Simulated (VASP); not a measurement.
Computed with PBE GGA, VASP's PBE PAW potentials (set 64) (plane waves; VASP).

The input files of a VASP run:

POSCAR:
```
C
1
    1.2546000000    -2.1730300000     0.0000000000
    1.2546000000     2.1730300000     0.0000000000
    0.0000000000     0.0000000000     6.8442000000
C
4
Direct
  0.0000000000   0.0000000000   0.2500000000
  0.0000000000   0.0000000000   0.7500000000
  0.3333330000   0.6666670000   0.2500000000
  0.6666670000   0.3333330000   0.7500000000
```

INCAR:
```
ALGO=Normal
SIGMA=0.1   ! width (eV)
GGA=PE   ! PBE
SYSTEM=C
PREC=Accurate
BMIX=0.0001
ISMEAR=1
AMIX=0.05
LWAVE=.FALSE.
EDIFF=1E-6
ENCUT=520
LCHARG=.FALSE.
IMIX=1
ISIF=2   ! forces and stress, cell fixed
LREAL=.FALSE.   ! projection in real space or not
LASPH=.TRUE.   ! aspherical one-centre terms
NELM=100   ! most electronic steps
```

### KPOINTS
```
Automatic mesh
0
Gamma
13 13 4
0 0 0
```

POTCAR, in this order: C (PBE.64 set). Program: vasp_std.

What VASP printed:

OSZICAR:
```
       N       E                     dE             d eps       ncg     rms          rms(c)
DAV:   1     0.514607088291E+02    0.51461E+02   -0.82713E+03  1528   0.122E+03
DAV:   2    -0.347384625091E+02   -0.86199E+02   -0.79865E+02  2224   0.228E+02
DAV:   3    -0.387383706049E+02   -0.39999E+01   -0.39687E+01  1904   0.496E+01
DAV:   4    -0.387896784356E+02   -0.51308E-01   -0.51216E-01  1876   0.655E+00
DAV:   5    -0.387909301366E+02   -0.12517E-02   -0.12510E-02  1880   0.972E-01    0.833E+00
DAV:   6    -0.385022939152E+02    0.28864E+00   -0.33564E-02  1828   0.126E+00    0.786E+00
DAV:   7    -0.382549097700E+02    0.24738E+00   -0.29634E-02  1812   0.120E+00    0.742E+00
DAV:   8    -0.380430707637E+02    0.21184E+00   -0.24892E-02  1780   0.110E+00    0.701E+00
DAV:   9    -0.378616718598E+02    0.18140E+00   -0.21279E-02  1836   0.102E+00    0.662E+00
DAV:  10    -0.377063679561E+02    0.15530E+00   -0.18175E-02  1808   0.942E-01    0.626E+00
DAV:  11    -0.375734257480E+02    0.13294E+00   -0.15561E-02  1824   0.871E-01    0.591E+00
DAV:  12    -0.374596437093E+02    0.11378E+00   -0.13314E-02  1808   0.807E-01    0.559E+00
DAV:  13    -0.373622728245E+02    0.97371E-01   -0.11379E-02  1816   0.747E-01    0.529E+00
DAV:  14    -0.372789558249E+02    0.83317E-01   -0.97333E-03  1808   0.691E-01    0.501E+00
DAV:  15    -0.372076718326E+02    0.71284E-01   -0.83282E-03  1800   0.640E-01    0.474E+00
DAV:  16    -0.371466874307E+02    0.60984E-01   -0.71156E-03  1820   0.592E-01    0.449E+00
DAV:  17    -0.370945186991E+02    0.52169E-01   -0.60894E-03  1848   0.547E-01    0.425E+00
DAV:  18    -0.370498939944E+02    0.44625E-01   -0.51985E-03  1816   0.507E-01    0.403E+00
DAV:  19    -0.370117245585E+02    0.38169E-01   -0.44503E-03  1848   0.469E-01    0.382E+00
DAV:  20    -0.369790781297E+02    0.32646E-01   -0.38018E-03  1824   0.434E-01    0.362E+00
DAV:  21    -0.369511568741E+02    0.27921E-01   -0.32558E-03  1836   0.401E-01    0.343E+00
DAV:  22    -0.369272777057E+02    0.23879E-01   -0.27800E-03  1792   0.371E-01    0.325E+00
DAV:  23    -0.369068562284E+02    0.20421E-01   -0.23821E-03  1840   0.344E-01    0.308E+00
DAV:  24    -0.368893924393E+02    0.17464E-01   -0.20338E-03  1788   0.318E-01    0.293E+00
DAV:  25    -0.368744584422E+02    0.14934E-01   -0.17409E-03  1816   0.294E-01    0.278E+00
DAV:  26    -0.368616881897E+02    0.12770E-01   -0.14877E-03  1816   0.272E-01    0.263E+00
DAV:  27    -0.368507685853E+02    0.10920E-01   -0.12736E-03  1836   0.252E-01    0.250E+00
DAV:  28    -0.368414317357E+02    0.93368E-02   -0.10884E-03  1820   0.234E-01    0.237E+00
DAV:  29    -0.368334485411E+02    0.79832E-02   -0.93211E-04  1832   0.216E-01    0.225E+00
DAV:  30    -0.368266230056E+02    0.68255E-02   -0.79694E-04  1816   0.200E-01    0.214E+00
DAV:  31    -0.368207875406E+02    0.58355E-02   -0.68248E-04  1824   0.186E-01    0.203E+00
DAV:  32    -0.368157987477E+02    0.49888E-02   -0.58335E-04  1808   0.172E-01    0.192E+00
DAV:  33    -0.368115340103E+02    0.42647E-02   -0.49981E-04  1828   0.159E-01    0.183E+00
DAV:  34    -0.368078884465E+02    0.36456E-02   -0.42725E-04  1804   0.147E-01    0.173E+00
DAV:  35    -0.368047723672E+02    0.31161E-02   -0.36620E-04  1812   0.136E-01    0.165E+00
DAV:  36    -0.368021090569E+02    0.26633E-02   -0.31310E-04  1824   0.126E-01    0.156E+00
DAV:  37    -0.367998329068E+02    0.22762E-02   -0.26840E-04  1804   0.117E-01    0.148E+00
DAV:  38    -0.367978878042E+02    0.19451E-02   -0.22955E-04  1812   0.108E-01    0.141E+00
DAV:  39    -0.367962257616E+02    0.16620E-02   -0.19683E-04  1840   0.101E-01    0.134E+00
DAV:  40    -0.367948057365E+02    0.14200E-02   -0.16839E-04  1800   0.932E-02    0.127E+00
DAV:  41    -0.367935926308E+02    0.12131E-02   -0.14443E-04  1820   0.864E-02    0.120E+00
DAV:  42    -0.367925564259E+02    0.10362E-02   -0.12361E-04  1824   0.801E-02    0.114E+00
DAV:  43    -0.367916714506E+02    0.88498E-03   -0.10605E-04  1828   0.744E-02    0.109E+00
DAV:  44    -0.367909157539E+02    0.75570E-03   -0.90815E-05  1808   0.689E-02    0.103E+00
DAV:  45    -0.367902705599E+02    0.64519E-03   -0.77931E-05  1836   0.640E-02    0.978E-01
DAV:  46    -0.367897198144E+02    0.55075E-03   -0.66755E-05  1824   0.593E-02    0.929E-01
DAV:  47    -0.367892497887E+02    0.47003E-03   -0.57306E-05  1840   0.551E-02    0.881E-01
DAV:  48    -0.367888487422E+02    0.40105E-03   -0.49118E-05  1808   0.511E-02    0.837E-01
DAV:  49    -0.367885066355E+02    0.34211E-03   -0.42181E-05  1836   0.475E-02    0.794E-01
DAV:  50    -0.367882148861E+02    0.29175E-03   -0.36175E-05  1824   0.441E-02    0.754E-01
DAV:  51    -0.367879661540E+02    0.24873E-03   -0.31079E-05  1836   0.410E-02    0.716E-01
DAV:  52    -0.367877541648E+02    0.21199E-03   -0.26672E-05  1832   0.381E-02    0.679E-01
DAV:  53    -0.367875735528E+02    0.18061E-03   -0.22925E-05  1832   0.354E-02    0.645E-01
DAV:  54    -0.367874197329E+02    0.15382E-03   -0.19688E-05  1824   0.329E-02    0.612E-01
DAV:  55    -0.367872887851E+02    0.13095E-03   -0.16931E-05  1860   0.306E-02    0.581E-01
DAV:  56    -0.367871773578E+02    0.11143E-03   -0.14552E-05  1812   0.285E-02    0.551E-01
DAV:  57    -0.367870825875E+02    0.94770E-04   -0.12521E-05  1844   0.265E-02    0.523E-01
DAV:  58    -0.367870020268E+02    0.80561E-04   -0.10771E-05  1812   0.247E-02    0.496E-01
DAV:  59    -0.367869335849E+02    0.68442E-04   -0.92730E-06  1836   0.230E-02    0.471E-01
DAV:  60    -0.367868754750E+02    0.58110E-04   -0.79847E-06  1796   0.214E-02    0.447E-01
DAV:  61    -0.367868261707E+02    0.49304E-04   -0.68790E-06  1820   0.200E-02    0.424E-01
DAV:  62    -0.367867843689E+02    0.41802E-04   -0.59295E-06  1764   0.186E-02    0.402E-01
DAV:  63    -0.367867489556E+02    0.35413E-04   -0.51123E-06  1800   0.174E-02    0.382E-01
DAV:  64    -0.367867189817E+02    0.29974E-04   -0.44115E-06  1760   0.162E-02    0.362E-01
DAV:  65    -0.367866936343E+02    0.25347E-04   -0.37997E-06  1712   0.151E-02    0.343E-01
DAV:  66    -0.367866722215E+02    0.21413E-04   -0.33023E-06  1740   0.142E-02    0.326E-01
DAV:  67    -0.367866541532E+02    0.18068E-04   -0.28500E-06  1676   0.133E-02    0.309E-01
DAV:  68    -0.367866389196E+02    0.15234E-04   -0.24315E-06  1460   0.125E-02    0.293E-01
DAV:  69    -0.367866260855E+02    0.12834E-04   -0.21484E-06  1304   0.121E-02    0.278E-01
DAV:  70    -0.367866153020E+02    0.10784E-04   -0.22125E-06  1480   0.122E-02    0.264E-01
DAV:  71    -0.367866062529E+02    0.90491E-05   -0.16050E-06  1148   0.106E-02    0.250E-01
DAV:  72    -0.367865986711E+02    0.75818E-05   -0.16054E-06  1036   0.108E-02    0.237E-01
DAV:  73    -0.367865923490E+02    0.63220E-05   -0.12327E-06  1072   0.962E-03    0.225E-01
DAV:  74    -0.367865870779E+02    0.52711E-05   -0.10539E-06  1032   0.887E-03    0.214E-01
DAV:  75    -0.367865826909E+02    0.43870E-05   -0.90197E-07  1004   0.828E-03    0.202E-01
DAV:  76    -0.367865790490E+02    0.36419E-05   -0.79855E-07   988   0.780E-03    0.192E-01
DAV:  77    -0.367865760339E+02    0.30151E-05   -0.68601E-07  1008   0.729E-03    0.182E-01
DAV:  78    -0.367865735456E+02    0.24883E-05   -0.60532E-07   964   0.686E-03    0.173E-01
DAV:  79    -0.367865714992E+02    0.20464E-05   -0.52231E-07   940   0.643E-03    0.164E-01
DAV:  80    -0.367865698225E+02    0.16767E-05   -0.46047E-07   948   0.605E-03    0.155E-01
DAV:  81    -0.367865684556E+02    0.13669E-05   -0.39860E-07   936   0.568E-03    0.147E-01
DAV:  82    -0.367865673465E+02    0.11091E-05   -0.35135E-07   920   0.535E-03    0.139E-01
DAV:  83    -0.367865664516E+02    0.89489E-06   -0.30507E-07   900   0.502E-03
   1 F= -.36786566E+02 E0= -.36786605E+02  d E =0.115040E-03
```

**OUTCAR**
```
------------------------ aborting loop because EDIFF is reached ----------------------------------------
  FORCE on cell =-STRESS in cart. coord.  units (eV):
  Direction    XX          YY          ZZ          XY          YZ          ZX
  --------------------------------------------------------------------------------------
  Total       -4.4223479     -4.4223441      0.7459558     -0.0000000      0.0000000      0.0000000
  in kB     -189.8627626   -189.8625978     32.0257993     -0.0000000      0.0000000      0.0000000
  external PRESSURE =    -115.8998537 kB  Pullay stress =       0.0000000 kB
  volume of cell :       37.32
      direct lattice vectors                 reciprocal lattice vectors
     1.254600000 -2.173030000  0.000000000     0.398533397 -0.230093464  0.000000000
     1.254600000  2.173030000  0.000000000     0.398533397  0.230093464  0.000000000
     0.000000000  0.000000000  6.844200000     0.000000000  0.000000000  0.146109114
 POSITION                                       TOTAL-FORCE (eV/Angst)
 -----------------------------------------------------------------------------------
      0.00000      0.00000      1.71105         0.000000     -0.000000     -0.000000
      0.00000      0.00000      5.13315         0.000000      0.000000      0.000000
      1.25460      0.72434      1.71105        -0.000000      0.000000      0.000000
      1.25460     -0.72434      5.13315        -0.000000     -0.000000     -0.000000
 -----------------------------------------------------------------------------------
    total drift:                                0.000000     -0.000000      0.000000
  FREE ENERGIE OF THE ION-ELECTRON SYSTEM (eV)
  ---------------------------------------------------
  free  energy   TOTEN  =       -36.7865664516 eV

  energy  without entropy=      -36.7866814912  energy(sigma->0) =      -36.78660480
```
(Selected blocks of OUTCAR.)

The compound is C in the graphite structure. The cell was not relaxed at this level. The run is one of a series of settings (AMIX = 0.05, BMIX = 0.0001, IMIX = 1 against the base run), some of them coarse on purpose.
